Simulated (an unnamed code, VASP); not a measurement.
# MgPbS3 in two plane-wave programs, part 2 of 2

One calculation is typed for both programs; each brings its own data sets. How far apart do they land? The cell is generated by rule, not measured, and may not be a known phase. The cell is taken from a series of runs on this material, whose earlier steps may have relaxed, scaled, displaced or heated it; both programs get it as it stands.

VASP 6.6.1 and the unnamed code.

So far: Starting point; VASP: relaxation of cell and atoms, PBEsol.

The structure was built from a prototype and need not be the compound's stable phase.

## 3. The unnamed code: relaxation of cell and atoms, PBEsol

Level of this step: the unnamed code beside VASP: Kohn-Sham DFT, plane waves, PBEsol (unnamed code).

The unnamed code runs on its PAW soft_1 files.

The same cell, functional, mesh and smearing now go to the unnamed code, which takes its cutoff from its data sets.

File input.yaml:

```yaml
crystal:
  lattice:
    - [3.7536573527, 0.0, 0.0]
    - [0.0, 3.7536573527, 0.0]
    - [0.0, 0.0, 16.2512709573]
  atoms:
    - { symbol: Mg, position: [0.0, 0.0, 0.5] }
    - { symbol: Mg, position: [0.0, 0.0, 0.0] }
    - { symbol: Pb, position: [0.5, 0.5, 0.25] }
    - { symbol: Pb, position: [0.5, 0.5, 0.75] }
    - { symbol: S, position: [0.5, 0.5, 0.0] }
    - { symbol: S, position: [0.5, 0.5, 0.5] }
    - { symbol: S, position: [0.5, 0.0, 0.3575421211] }
    - { symbol: S, position: [0.5, 0.0, 0.6424578789] }
    - { symbol: S, position: [0.0, 0.5, 0.1424578789] }
    - { symbol: S, position: [0.0, 0.5, 0.8575421211] }
kpoints:
  mp_grid: { grid: [10, 10, 4] }
hamiltonian:
  xc: pbesol
  pseudopotentials: { kind: paw, paw: { folder: soft_1 }, xc_functional: pbe }
scf:
  occupations: { method: methfessel_paxton, width: 0.2 }
output:
  forces: true
  stress: true
  eigenvalues: true
relax:
  adjacent_minimum: "off"
  f_tol: 0.001
  max_steps: 60
  cell: { stress_tol: 0.01 }
```

Command:

```console
> dft run input.yaml --threads 8 --pin off --max-ram 16384MiB --backend cpu --events-out ev --progress --plain --runs-dir out
```

Numbers of over 12 decimals in the logs are rounded to 6 here.

Log:

```text
Engine: dft, aarch64-unknown-linux-gnu
Pseudopotentials: kind: paw
Pseudopotential: Mg, paw, valence charge 10, recommended cutoff 420 eV (normal), soft_1/Mg.paw
Pseudopotential: Pb, paw, valence charge 14, recommended cutoff 420 eV (normal), soft_1/Pb.paw
Pseudopotential: S, paw, valence charge 6, recommended cutoff 420 eV (normal), soft_1/S.paw
Functional definition: PBEsol
  exchange = pbesol_x
  correlation = pbesol_c
Crystal: 10 atoms, lattice volume = 228.979 Å³
Basis set: ecut = 420 eV, 4463 PW (Γ), exchange–correlation on 54×54×240 points (8 copies of the dense FFT grid, shifted against one another)
Bands: 52, of which v1, the nominal top of the filled ones, is band 42 counted from 1 (41 counted from 0)
Symmetry: 16 space group operations
Space group: P42/mmc (ITA 131), of the structure as read, at distance tolerance 6.1e-5 Å
k-points: 63 of 400
Non-local potential: Mg, projectors of the file, l = 0: 3, l = 1: 2, l = 2: 1
Non-local potential: Pb, projectors of the file, l = 0: 2, l = 1: 2, l = 2: 2, l = 3: 1
Non-local potential: S, projectors of the file, l = 0: 2, l = 1: 2, l = 2: 1
PAW form: soft (Blöchl's): semilocal exchange-correlation on the pseudo side does not see the compensation charge
PAW frozen core: Mg, regenerated for the run's functional, and the local potential with it (the file was generated under x = pbe(κ = 0.804, μ = 0.219515), c = pbe(β = 0.066725))
PAW frozen core: Pb, regenerated for the run's functional, and the local potential with it (the file was generated under x = pbe(κ = 0.804, μ = 0.219515), c = pbe(β = 0.066725))
PAW frozen core: S, regenerated for the run's functional, and the local potential with it (the file was generated under x = pbe(κ = 0.804, μ = 0.219515), c = pbe(β = 0.066725))
PAW one-centre angular grid: Mg, 110 points (default); XC on 64 Gauss nodes
PAW one-centre angular grid: Pb, 590 points (default); XC on 64 Gauss nodes
PAW one-centre angular grid: S, 110 points (default); XC on 64 Gauss nodes
Initial density: superposition of atomic densities (chi_scale 0.1, normalization cell, long waves kept (reshape's long-wave potential 0.30 eV rms))
Initial wavefunctions: pseudopotential atomic-orbital guess
Functional: x = pbesol(κ = 0.804, μ = 0.123457), c = pbesol(β = 0.046)
SCF iter   1: F=—  HF=-32655.138095 eV  |F-HF|=—  |Δ(HF+E_count)|=         —  Δρ=4.06e-2  dr2=1.54e1  ethr=3.10e-3  ⟨swp⟩=10.5  Hψ=17531  notcnv=0
preconditioner: auto → Resta (q_TF=auto, 2.308 Å⁻¹)  ε∞=4.0  [insulator: Δε(μ)=0.427 eV  Ē_g=11.599 eV  σ=0.200 eV  W_gap=0.68  n_scr=46 (ndim 8)  ℏωp=20.2 eV  f_vac=0.000  D(μ)=1.30/eV (n_scr^D=4)  ε∞_Penn≈4.0]
SCF iter   2: F=—  HF=-32652.552531 eV  |F-HF|=—  |Δ(HF+E_count)|=    2.59e0  S|Δr|=    0.00e0  Δρ=2.10e-2  dr2=3.11e0  ethr=3.10e-3  ⟨swp⟩=3.5  Hψ=6208  notcnv=0  defer=206
SCF iter   3: F=—  HF=-32651.945579 eV  |F-HF|=—  |Δ(HF+E_count)|=   6.07e-1  S|Δr|=    0.00e0  Δρ=4.80e-3  dr2=6.60e-2  ethr=3.10e-3  ⟨swp⟩=3.3  Hψ=4765  notcnv=0  defer=170
SCF iter   4: F=—  HF=-32651.948151 eV  |F-HF|=—  |Δ(HF+E_count)|=   2.57e-3  S|Δr|=    0.00e0  Δρ=1.10e-3  dr2=4.11e-3  ethr=7.85e-5  ⟨swp⟩=2.5  Hψ=5416  notcnv=0  defer=170
SCF iter   5: F=—  HF=-32651.948866 eV  |F-HF|=—  |Δ(HF+E_count)|=   7.16e-4  S|Δr|=    0.00e0  Δρ=3.48e-4  dr2=4.86e-4  ethr=4.89e-6  ⟨swp⟩=2.6  Hψ=6007  notcnv=0  defer=170
SCF iter   6: F=—  HF=-32651.949154 eV  |F-HF|=—  |Δ(HF+E_count)|=   2.87e-4  S|Δr|=    0.00e0  Δρ=9.28e-5  dr2=2.92e-5  ethr=5.79e-7  ⟨swp⟩=2.1  Hψ=4533  notcnv=0  defer=170
SCF iter   7: F=—  HF=-32651.948856 eV  |F-HF|=—  |Δ(HF+E_count)|=   2.98e-4  S|Δr|=    0.00e0  Δρ=2.90e-5  dr2=1.90e-6  ethr=3.48e-8  ⟨swp⟩=2.0  Hψ=5703  notcnv=0  defer=170
SCF iter   8: F=—  HF=-32651.948858 eV  |F-HF|=—  |Δ(HF+E_count)|=   2.17e-6  S|Δr|=    0.00e0  Δρ=7.07e-6  dr2=1.58e-7  ethr=2.26e-9  ⟨swp⟩=2.0  Hψ=5770  notcnv=0  defer=170
SCF iter   9: F=-32651.948858 eV  HF=-32651.948858 eV  |F-HF|=2.32e-9  |Δ(HF+E_count)|=   1.83e-7  S|Δr|=    0.00e0  Δρ=1.55e-6  dr2=9.65e-9  ethr=1.19e-10  ⟨swp⟩=15.9  Hψ=18280  notcnv=0
SCF 1 converged in 9 iterations: F = -32651.948858 eV  dr2 = 9.65e-9
  greatest PAW one-centre occupation: 1.000 electrons in one spin orbital (limit 2), on the Mg atom at site 1 (counted from 0), in its partial waves of l = 0
relax step   1: F+E_penalty+E_count = -32651.94885786 eV  Δ(F+E_penalty+E_count) = +0.000e0 eV  max|allowed force component| = 4.679e-2 eV/Å  Δτ_max = 0.0000 Å  P = -0.021 GPa  Ω = 228.979 Å³  (9 SCF iters, dr2 threshold 1.00e-7 eV, accepted)
[...]
relax step   5: F+E_penalty+E_count = -32651.95036244 eV  Δ(F+E_penalty+E_count) = -8.451e-6 eV  max|allowed force component| = 1.173e-4 eV/Å  Δτ_max = 0.0000 Å  P = +0.005 GPa  Ω = 229.380 Å³  energy of the carried Pulay correction = -5.151e-5 eV  (5 SCF iters, dr2 threshold 5.45e-10 eV, accepted)
[...]
relax step   6: F+E_penalty+E_count = -32651.95040580 eV  Δ(F+E_penalty+E_count) = -4.335e-5 eV  max|allowed force component| = 1.065e-4 eV/Å  Δτ_max = 0.0000 Å  P = +0.005 GPa  Ω = 229.380 Å³  stress off target by 5.73e-3 GPa  SCF on the basis re-selected at this cell (its energy is not comparable with the rows above)  (6 SCF iters)
basis re-selected at this cell: Δ(F+E_penalty+E_count) = -4.335e-5 eV, ΔP = +0.000 GPa vs the last step (what re-selecting the basis moved, of the pressure what is left beyond the Pulay correction that the steps carried, after the strain that the cell walked since its last selection, with what the two solves' SCF thresholds leave and, on support functions, any second-order correction that the steps lacked; it is no m [...]
SCF converged after 6 iterations
Stability not checked: this state was not tested for a lower state beside it, because cold or Methfessel-Paxton smearing, or corrected tetrahedra, fill the levels in a way that the test cannot read (fill_not_monotonic; see scf.lower_state_search)
Free energy (F): -32651.950406 eV
Harris-Foulkes:  -32651.950406 eV  (|F-HF|=3.64e-12)
Internal energy: -32651.959553 eV  (E = F + TS)
E sigma→0 (E₀):  -32651.952693 eV
Entropy (-TS):   0.009147 eV (0.915 meV/atom)
Fermi energy:    6.696126 eV
--- Per-component energies (eV) ---
  E_band       = -859.663725
  E_kinetic    = 1358.444099
  E_local      = -6691.728893  (includes V_loc(G=0)·N_el)
  E_nonlocal   = 1220.198906
  E_hartree    = 2394.826164
  E_xc         = -983.411932
  E_vxc        = -833.213316  (∫ρ·V_xc dr)
  E_paw        = -24630.705796  (= ΣΔE_a)
  E_vpaw       = -703.016424  (= ΣTr[D̂ρ^β])
  E_aug_tail   = -0.000337  (compensation charges beyond the density's cutoff)
  E_ewald      = -5320.195524
  E_core_change = 0.613761  (= ΣΔE_core)
  E_smearing   = 0.009147  (= −TS)
  E_closure    = 0.000000  (closes the sum)
  Σ components = -32651.950406   (vs F -32651.950406, Δ=0.00e0)
--- Forces (eV/Å), atoms counted from 1 ---
  atom   1  Mg     0.00000000     0.00000000     0.00000000
  atom   2  Mg     0.00000000     0.00000000     0.00000000
  atom   3  Pb     0.00000000     0.00000000     0.00000000
  atom   4  Pb     0.00000000     0.00000000     0.00000000
  atom   5  S      0.00000000     0.00000000     0.00000000
  atom   6  S      0.00000000    -0.00000000     0.00000000
  atom   7  S      0.00000000     0.00000000     0.00010654
  atom   8  S      0.00000000     0.00000000    -0.00010654
  atom   9  S      0.00000000     0.00000000    -0.00010654
  atom  10  S      0.00000000     0.00000000     0.00010654
  max |Σ_I F_I| component: 4.16e-17 eV/Å
--- Stress (GPa, compression-positive) ---
        0.005726       0.000000       0.000000
        0.000000       0.005726       0.000000
        0.000000       0.000000       0.003969
  P = ⅓ Tr σ = 0.0051 GPa (0.051 kbar)
--- Band table (eV; the first three rows and the last of 63) ---
  k-point 0: bands = [... 38 lower, 5.4975, 6.2226, 6.2226, 6.3629, 6.5527, 8.2928, 8.7659, 9.0582, ... 6 higher]
  k-point 1: bands = [... 38 lower, 5.7469, 5.8509, 6.1696, 6.1696, 7.0505, 8.0532, 8.9010, 9.0572, ... 6 higher]
  k-point 2: bands = [... 38 lower, 5.9147, 5.9147, 6.0723, 6.0723, 7.5924, 7.5924, 9.0306, 9.0306, ... 6 higher]
  k-point 62: bands = [... 38 lower, 4.9830, 4.9830, 5.0297, 5.0297, 8.0027, 8.0027, 8.4457, 8.4457, ... 6 higher]
--- Relaxed structure (5 steps of the walk, 5 accepted, 1 SCFs on fresh bases) ---
  F+E_penalty+E_count = -32651.95040580 eV   max|allowed force component| = 1.065e-4 eV/Å   (the final SCF, on the basis selected at the relaxed cell)
  cell:  # Å, volume = 229.3804 Å³
    - [3.748298, 0.0, 0.0]
    - [0.0, 3.748298, 0.0]
    - [0.0, 0.0, 16.326311]
  atoms:
    - { symbol: Mg, position: [0, 0, 0.5] }
    - { symbol: Mg, position: [0, 0, 0.0] }
    - { symbol: Pb, position: [0.5, 0.5, 0.25] }
    - { symbol: Pb, position: [0.5, 0.5, 0.75] }
    - { symbol: S, position: [0.5, 0.5, 0.0] }
    - { symbol: S, position: [0.5, 0.5, 0.5] }
    - { symbol: S, position: [0.5, 0, 0.356594] }
    - { symbol: S, position: [0.5, 0, 0.643406] }
    - { symbol: S, position: [0, 0.5, 0.143406] }
    - { symbol: S, position: [0, 0.5, 0.856594] }
```

It took 35 s on 8 threads of Arm Neoverse V1, shared host; peak memory 1.1 GiB.

In the SCF lines HF is the Harris–Foulkes energy and dr2 the Hartree energy of the density residual, in eV; the loop may stop once dr2 is under the threshold and the program's other checks hold. Hψ counts applications of the Hamiltonian.

## 4. Differences

Known differences besides the potentials themselves: the data sets hold 84 valence electrons in the unnamed code (on its PAW soft_1 files) and 68 in VASP; the cutoff is 420 eV in the unnamed code and 600 eV in VASP; the unnamed code makes its cores anew for this functional, VASP keeps those of its PBE data sets; the unnamed code adds a Pulay correction to the stress that steers its cell, VASP none. Total energies have different zeros and are not compared.

Compared:

| quantity | unnamed code | VASP | difference |
| --- | --- | --- | --- |
| volume (Å³) | 229.38 | 229.24 | +0.06 % |
| edge a after relaxation, in the typed setting (Å) | 3.748 | 3.744 | +0.11 % |
| edge c after relaxation, in the typed setting (Å) | 16.326 | 16.353 | -0.17 % |

## 5. What came out

* difference in edge c after relaxation, in the typed setting (relaxation of cell and atoms, PBEsol): -0.17 %

**Reading.** The difference in edge c after relaxation, in the typed setting is -0.17 % (relaxation of cell and atoms, PBEsol), within the 1.2 % picked in this series as the mark of a large difference, as far as the stopping tolerances let one tell. The data sets hold unlike numbers of valence electrons (84 in the unnamed code and 68 in VASP), so part of the differences may come from the potentials. Such differences can come from data sets, numerical settings and the points named under the comparisons, not from the functional's error against experiment.

[Lines on the potential files, build, host, timing and source positions are cut from VASP's logs without a mark.]

[Logs are printed without paths, hosts, clocks, repeated set-up lines and the standing remarks that a program may print on its own settings, such as how far it seeks lower states.]

[Hosts, paths, dates, database ids (printed as entryN), source tags and the programs' standing remarks are cut or masked in the printed files.]

[VASP runs that did not converge can be left out without a line of their own.]
